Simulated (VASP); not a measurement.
## RbClO2: single point with PBE

Crystal: RbClO2.

```xyz
8
Lattice="3.2411 -3.3372 0.0000 3.2411 3.3372 0.0000 0.0000 0.0000 8.0129" Properties=species:S:1:pos:R:3 pbc="T T T"
Rb    3.2152    0.0188    0.0468
Rb    3.2133    0.0271    4.0453
Cl    3.2400    3.1161    6.0248
Cl    3.2090   -3.0903    2.0363
O     5.1899    1.1523    1.9854
O     5.2076   -1.2449    6.0114
O     1.3401    1.1680    2.0262
O     1.3159   -1.1469    5.9916
```

The cell comes from a database or a generator and needn't be the stable form of this composition.

The cell isn't the ideal one: atoms moved at random, drawn with an rms of 0.05 Å.

| Quantity | Value |
| --- | --- |
| Program | VASP 6.6.1 |
| Task | single point |
| Functional | PBE |
| Potentials or basis | VASP PAW PBE potentials, release 64 (Rb_sv, Cl, O) |
| Cutoff | 520 eV |
| k mesh | 6 × 6 × 4 |
| Occupations | fermi-dirac, width 0.05 eV |
| Spin | no spin polarisation |
| Further INCAR settings | ALGO = Normal; EDIFF = 1e-07; NBANDS = 38 |

| Quantity | Value |
| --- | --- |
| Pressure | -0.9 GPa |
| Largest force | 1.694 eV/Å |
| Band gap on the k mesh | 2.12 eV, indirect (least direct gap 2.58 eV) |

Forces in eV/Å, atoms in the order of the input:
```
Rb   0.013 -0.023 -0.067
Rb   0.046 -0.016 -0.017
Cl  -0.289 -1.384 -0.016
Cl   1.691  0.097  0.021
O   -0.628  0.522 -0.008
O    0.557  0.894  0.037
O   -1.068 -0.593  0.010
O   -0.322  0.502  0.042
```

Stress tensor (GPa, compression positive):
```
-1.78 -1.55  0.04
-1.55 -1.01 -0.04
 0.04 -0.04  0.02
```

Levels at points of the mesh, in eV from the valence-band top:
| k point | band 26 | band 27 | band 28 | band 29 | band 30 | band 31 |
| --- | --- | --- | --- | --- | --- | --- |
| (0.00, 0.00, 0.00) | -2.23 | -0.33 | 0.00 | 3.14 | 3.97 | 4.16 |
| (0.50, 0.00, 0.00) | -2.19 | -0.44 | -0.28 | 2.45 | 3.13 | 3.86 |
| (0.00, 0.50, 0.00) | -2.12 | -0.44 | -0.32 | 2.26 | 2.59 | 3.99 |
| (0.50, 0.50, 0.00) | -2.01 | -0.66 | -0.46 | 2.12 | 2.18 | 2.37 |
| (0.00, 0.00, 0.50) | -2.29 | -0.24 | -0.11 | 3.56 | 3.71 | 4.15 |
| (0.50, 0.00, 0.50) | -2.25 | -0.46 | -0.30 | 2.54 | 3.08 | 3.87 |
| (0.00, 0.50, 0.50) | -2.21 | -0.47 | -0.35 | 2.39 | 2.49 | 4.01 |
| (0.50, 0.50, 0.50) | -2.02 | -0.65 | -0.50 | 2.13 | 2.22 | 2.36 |

Wall time 4.9 min on 1 thread of Intel(R) Xeon(R) 6975P-C (Granite Rapids), with other jobs on the host, peak memory 0.53 GiB.

A k mesh can miss the band edges.
